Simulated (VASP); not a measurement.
Input for VASP

**POSCAR**
```
CdSe
1
    2.1930000000    -3.7983870000     0.0000000000
    2.1930000000     3.7983870000     0.0000000000
    0.0000000000     0.0000000000     7.1502000000
Cd Se
2 2
Direct
  0.6666670000   0.3333330000   0.5000000000
  0.3333330000   0.6666670000   0.0000000000
  0.6666670000   0.3333330000   0.8760000000
  0.3333330000   0.6666670000   0.3760000000
```

### INCAR
```
SYSTEM = CdSe
PREC = Accurate
ENCUT = 180
EDIFF = 1E-6
NELM = 100
ALGO = Normal
LREAL = .FALSE.
LASPH = .TRUE.
ISMEAR = 0
SIGMA = 0.05
GGA = PE
LMAXMIX = 4
LWAVE = .FALSE.
LCHARG = .FALSE.
ISIF = 3
IBRION = 2
NSW = 40
EDIFFG = -0.01
```

**KPOINTS**
```
Automatic mesh
0
Gamma
5 5 3
0 0 0
```

POTCAR, in this order: Cd Se (PBE.64 set). Program: vasp_std.

Output

**standard output**
```
 POSCAR found type information on POSCAR CdSe
 POSCAR found :  2 types and       4 ions
 Reading from existing POTCAR
 Reading from existing POTCAR
 LDA part: xc-table for (Slater+PW92), standard interpolation
 POSCAR, INCAR and KPOINTS ok, starting setup
 WAVECAR not read
 entering main loop
       N       E                     dE             d eps       ncg     rms          rms(c)
DAV:   1     0.107858986499E+03    0.10786E+03   -0.99950E+03   500   0.622E+02
DAV:   2    -0.551124823241E+01   -0.11337E+03   -0.11143E+03   524   0.175E+02
DAV:   3    -0.953837678263E+01   -0.40271E+01   -0.40152E+01   524   0.330E+01
DAV:   4    -0.956631811556E+01   -0.27941E-01   -0.27937E-01   508   0.296E+00
DAV:   5    -0.956658171600E+01   -0.26360E-03   -0.26359E-03   530   0.272E-01    0.183E+01
DAV:   6    -0.740448250246E+01    0.21621E+01   -0.63602E+00   452   0.245E+01    0.583E+00
DAV:   7    -0.740201865410E+01    0.24638E-02   -0.13140E+00   488   0.759E+00    0.221E+00
DAV:   8    -0.741796305015E+01   -0.15944E-01   -0.65947E-02   470   0.163E+00    0.418E-01
DAV:   9    -0.741875576635E+01   -0.79272E-03   -0.41325E-03   494   0.435E-01    0.147E-01
DAV:  10    -0.741864884265E+01    0.10692E-03   -0.24442E-03   500   0.218E-01    0.538E-02
DAV:  11    -0.741872323619E+01   -0.74394E-04   -0.20333E-04   494   0.913E-02    0.157E-02
DAV:  12    -0.741874573795E+01   -0.22502E-04   -0.28883E-05   476   0.265E-02    0.500E-03
DAV:  13    -0.741874702060E+01   -0.12826E-05   -0.26270E-06   450   0.723E-03    0.295E-03
DAV:  14    -0.741874712996E+01   -0.10936E-06   -0.54527E-07   310   0.326E-03
   1 F= -.74187471E+01 E0= -.74187471E+01  d E =-.741875E+01
 bond charge predicted

 -----------------------------------------------------------------------------
|                                                                             |
|     EEEEEEE  RRRRRR   RRRRRR   OOOOOOO  RRRRRR      ###     ###     ###     |
|     E        R     R  R     R  O     O  R     R     ###     ###     ###     |
|     E        R     R  R     R  O     O  R     R     ###     ###     ###     |
|     EEEEE    RRRRRR   RRRRRR   O     O  RRRRRR       #       #       #      |
|     E        R   R    R   R    O     O  R   R                               |
|     E        R    R   R    R   O     O  R    R      ###     ###     ###     |
|     EEEEEEE  R     R  R     R  OOOOOOO  R     R     ###     ###     ###     |
|                                                                             |
|     Orbital orthonormalization failed in the inversion of matrix            |
|     LAPACK: Routine ZPOTRF failed! kpoint: 1 spin: 1                        |
|                                                                             |
|     Possible solutions for this issue are:                                  |
|     - Please check whether the atoms are too close to each other.           |
|     - Decreasing POTIM might help during relaxations or MDs.                |
|     - Deleting CHGCAR or WAVECAR if incompatible with the structure.        |
|     - Try calculating without symmetrizing (ISYM = 0 or ISYM = -1).         |
|                                                                             |
|       ---->  I REFUSE TO CONTINUE WITH THIS SICK JOB ... BYE!!! <----       |
|                                                                             |
 -----------------------------------------------------------------------------
```

Problem. Read input and log: which fault does this run have?
(A) POTIM is too large for the ionic optimiser
(B) ENCUT is too low for a cell relaxation, so the stress that moves the cell is false
(C) POTCAR lists the elements in another order than POSCAR
(D) molecular dynamics (IBRION = 0) was asked for without POTIM

Solution. B, ENCUT is too low for a cell relaxation, so the stress that moves the cell is false. At 180 eV the starting cell shows a pressure of about -85 GPa, nearly all of it Pulay stress, and the run breaks down on the first cell step taken from it. POTIM was left at its default, so the hint about it in the message doesn't name the cause. VASP stops with an error: Orbital orthonormalization failed in the inversion of matrix LAPACK: Routine ZPOTRF failed! kpoint: 1 spin: 1 Possible solutions for this issue are: - Please check whether the atoms are too close to each other. - Decreasing POTIM might help during relaxations or MDs. - Deleting CHGCAR or WAVECAR if incompatible with the structure. - Try calculating without symmetrizing (ISYM = 0 or ISYM = -1). ----> I REFUSE TO CONTINUE WITH THIS SICK JOB ... BYE!!! <----

To mend it, set ENCUT = 400.

The mended run (PBE GGA, plane waves, VASP's PBE PAW potentials (set 64)) converges, and its OSZICAR ends with
```
   2 F= -.10974691E+02 E0= -.10974691E+02  d E =-.140571E-03
```

The compound is CdSe in the wurtzite structure. The starting cell was not relaxed at this level; the mended run relaxes it.
